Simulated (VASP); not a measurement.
All values below come from PBE GGA, VASP's PBE PAW potentials (set 64) (plane waves; VASP).

VASP input:

**KPOINTS**
```
k-points along high-symmetry lines
10
Line-mode
Reciprocal
  0.000000   0.000000   0.000000 ! GAMMA
 -0.000000   0.500000   0.000000 ! M

 -0.000000   0.500000   0.000000 ! M
 -0.333333   0.666667   0.000000 ! K

 -0.333333   0.666667   0.000000 ! K
  0.000000   0.000000   0.000000 ! GAMMA

  0.000000   0.000000   0.000000 ! GAMMA
  0.000000   0.000000   0.500000 ! A

  0.000000   0.000000   0.500000 ! A
 -0.000000   0.500000   0.500000 ! L

 -0.000000   0.500000   0.500000 ! L
 -0.333333   0.666667   0.500000 ! H

 -0.333333   0.666667   0.500000 ! H
  0.000000   0.000000   0.500000 ! A

 -0.000000   0.500000   0.500000 ! L
 -0.000000   0.500000   0.000000 ! M

 -0.333333   0.666667   0.500000 ! H
 -0.333333   0.666667   0.000000 ! K
```

**INCAR**
```
LWAVE = .FALSE.
GGA = PE   ! PBE
NELM = 100   ! most electronic steps
LASPH = .TRUE.
SYSTEM = Ti
ENCUT = 400   ! plane-wave cut-off (eV)
SIGMA = 0.05
LREAL = .FALSE.   ! projection in real space or not
ICHARG = 11   ! fixed density
EDIFF = 1E-7   ! SCF stop (eV)
LCHARG = .FALSE.
LORBIT = 11   ! lm-projected
ISMEAR = 0   ! Gaussian
PREC = Accurate
ALGO = Normal
LMAXMIX = 4   ! l cut-off of mixed one-centre charges
```

**POSCAR**
```
Ti
1
    1.4642234512    -2.5361094687     0.0000000000
    1.4642234512     2.5361094687     0.0000000000
    0.0000000000     0.0000000000     4.6422583589
Ti
2
Direct
  0.3333330000   0.6666670000   0.2500000000
  0.6666670000   0.3333330000   0.7500000000
```

POTCAR, in this order: Ti_sv (PBE.64 set). Program: vasp_std. Read from the step before: CHGCAR.

The run wrote:

File OUTCAR:
```
 ion  position               nearest neighbor table
   1  0.333  0.667  0.250-   2 2.87   2 2.87   2 2.87   2 2.87   2 2.87   2 2.87
   2  0.667  0.333  0.750-   1 2.87   1 2.87   1 2.87   1 2.87   1 2.87   1 2.87
  LATTYP: Found a hexagonal cell.
 ALAT       =     2.9284469523
 C/A-ratio  =     1.5852287696
 Subroutine PRICEL returns:
 Original cell was already a primitive cell.
 Subroutine GETGRP returns: Found 24 space group operations
The static configuration has the point symmetry D_3d.
 The point group associated with its full space group is D_6h.
The dynamic configuration has the point symmetry D_3d.
 Subroutine INISYM returns: Found 24 space group operations
   k-points           NKPTS =     90   k-points in BZ     NKDIM =     90   number of bands    NBANDS=     16
   number of dos      NEDOS =    301   number of ions     NIONS =      2
   total plane-waves  NPLWV =  12000
   dimension x,y,z NGX =    20 NGY =   20 NGZ =   30
   dimension x,y,z NGXF=    40 NGYF=   40 NGZF=   60
   ions per type =               2
   PREC   = accura    normal or accurate (medium, high low for compatibility)
   ISTART =      0    job   : 0-new  1-cont  2-samecut
   ICHARG =     11    charge: 1-file 2-atom 10-const
   ISPIN  =      1    spin polarized calculation?
   LNONCOLLINEAR =      F non collinear calculations
   LSORBIT =      F    spin-orbit coupling
   INIWAV =      1    electr: 0-lowe 1-rand  2-diag
   ENCUT  =  400.0 eV  29.40 Ry    5.42 a.u.   4.78  4.78  7.57*2*pi/ulx,y,z
   NELM   =    100;   NELMIN=  2; NELMDL= -5     # of ELM steps
   EDIFF  = 0.1E-06   stopping-criterion for ELM
   LREAL  =      F    real-space projection
   NLSPLINE    = F    spline interpolate recip. space projectors
   LMAXMIX     =    4 max onsite mixed and CHGCAR
   VOSKOWN=      0    Vosko Wilk Nusair interpolation
   EDIFFG = 0.1E-05   stopping-criterion for IOM
   NSW    =      0    number of steps for IOM
   NBLOCK =      1;   KBLOCK =      1    inner block; outer block
   IBRION =     -1    ionic relax: 0-MD 1-quasi-New 2-CG
   NFREE  =      0    steps in history (QN), initial steepest desc. (CG)
   ISIF   =      2    stress and relaxation
   ISYM   =      2    0-nonsym 1-usesym 2-fastsym
   TEIN   =    0.0    initial temperature
   TEBEG  =    0.0;   TEEND  =   0.0 temperature during run
   SMASS  =  -3.00    Nose mass-parameter (am)
   PSTRESS=    0.0 pullay stress
   NELECT =      24.0000    total number of electrons
   EFERMI =   0.00;   METHOD = LEGACY
   ISMEAR =     0;   SIGMA  =   0.05  broadening in eV -4-tet -1-fermi 0-gaus
   IALGO  =     38    algorithm
   LDIAG  =      T    sub-space diagonalisation (order eigenvalues)
   IMIX   =      4    mixing-type and parameters
     AMIX     =   0.40;   BMIX     =  1.00
     AMIX_MAG =   1.60;   BMIX_MAG =  1.00
     AMIN     =   0.10
   GGA     = PE    functional components
   VOSKOWN =     0    Vosko Wilk Nusair interpolation
   LHFCALC =     F    Hartree Fock is set to
   LHFONE  =     F    Hartree Fock one center treatment
   AEXX    =    0.0000 exact exchange contribution
   IVDW    =     0    specifies the selected vdW correction
   LEPSILON=     F    determine dielectric tensor
   LRPA    =     F    only Hartree local field effects (RPA)
  energy-cutoff  :      400.00
  volume of cell :       34.48
      direct lattice vectors                 reciprocal lattice vectors
     1.464223451 -2.536109469  0.000000000     0.341477935 -0.197152373  0.000000000
     1.464223451  2.536109469  0.000000000     0.341477935  0.197152373  0.000000000
     0.000000000  0.000000000  4.642258359     0.000000000  0.000000000  0.215412397
 k-point     1 :   0.0000 0.0000 0.0000  plane waves:     615
 k-point     2 :   0.0000 0.0556 0.0000  plane waves:     617
 k-point     3 :   0.0000 0.1111 0.0000  plane waves:     617
 k-point     4 :   0.0000 0.1667 0.0000  plane waves:     624
 k-point     5 :   0.0000 0.2222 0.0000  plane waves:     622
 k-point     6 :   0.0000 0.2778 0.0000  plane waves:     618
 k-point     7 :   0.0000 0.3333 0.0000  plane waves:     628
 k-point     8 :   0.0000 0.3889 0.0000  plane waves:     624
...
```

### OSZICAR
```
       N       E                     dE             d eps       ncg     rms          rms(c)
DAV:   1     0.228265137063E+03    0.22827E+03   -0.12267E+04  2888   0.163E+03
DAV:   2     0.135846292334E+02   -0.21468E+03   -0.21337E+03  2976   0.454E+02
DAV:   3    -0.144126247321E+02   -0.27997E+02   -0.27729E+02  5680   0.130E+02
DAV:   4    -0.156669946191E+02   -0.12544E+01   -0.12543E+01  2936   0.286E+01
DAV:   5    -0.157411253669E+02   -0.74131E-01   -0.74130E-01  4656   0.469E+00
DAV:   6    -0.157415796397E+02   -0.45427E-03   -0.45427E-03  3128   0.471E-01
DAV:   7    -0.157415937691E+02   -0.14129E-04   -0.14130E-04  4824   0.736E-02
DAV:   8    -0.157415939714E+02   -0.20235E-06   -0.20196E-06  3176   0.751E-03
DAV:   9    -0.157415939826E+02   -0.11223E-07   -0.10901E-07  2920   0.146E-03
   1 F= -.15741594E+02 E0= -.15739405E+02  d E =-.437744E-02
```

OUTCAR:
```
 val. band max:        8.4793567343   @ k =  -0.3333   0.6667   0.2222

 cond. band min:       8.4988250489   @ k =   0.0000   0.0000   0.5000



 k-point     1 :       0.0000    0.0000    0.0000
  band No.  band energies     occupation
      1     -48.4200      2.00000
      2     -48.2773      2.00000
      3     -25.0280      2.00000
      4     -24.3655      2.00000
      5     -24.3655      2.00000
      6     -24.3040      2.00000
      7     -24.2629      2.00000
      8     -24.2629      2.00000
      9       2.2185      2.00000
     10       5.7210      2.00000
     11       9.2002      0.00000
     12       9.2014      0.00000
     13       9.2014      0.00000
     14       9.3042      0.00000
     15       9.7029      0.00000
     16       9.7029      0.00000

 k-point     2 :       0.0000    0.0556    0.0000
  band No.  band energies     occupation
      1     -48.4167      2.00000
      2     -48.2764      2.00000
      3     -25.0210      2.00000
      4     -24.3798      2.00000
      5     -24.3703      2.00000
      6     -24.3069      2.00000
      7     -24.2780      2.00000
      8     -24.2648      2.00000
      9       2.3067      2.00000
     10       5.7899      2.00000
     11       9.0080      0.00000
     12       9.0239      0.00000
     13       9.2632      0.00000
     14       9.4607      0.00000
     15       9.6580      0.00000
     16       9.7582      0.00000

 k-point     3 :       0.0000    0.1111    0.0000
  band No.  band energies     occupation
      1     -48.4075      2.00000
      2     -48.2728      2.00000
      3     -25.0006      2.00000
      4     -24.4213      2.00000
      5     -24.3840      2.00000
      6     -24.3208      2.00000
      7     -24.3157      2.00000
      8     -24.2704      2.00000
      9       2.5646      2.00000
     10       5.9869      2.00000
     11       8.6146      0.00058
     12       8.7222      0.00000
     13       9.4457      0.00000
     14       9.5078      0.00000
...
```

The density is held fixed in this step, so its total energy and stress have no physical meaning.

The crystal is Ti in the hcp structure. It was relaxed first. It is a metal: the "val. band max" and "cond. band min" in OUTCAR are only the nearest levels below and above this run's Fermi level among the k-points sampled on this path, and the small difference between them is no band gap. That Fermi level, and the occupations with it, come from filling the levels on the path alone; the crystal's Fermi level has to be taken from the self-consistent run on a full k-mesh.
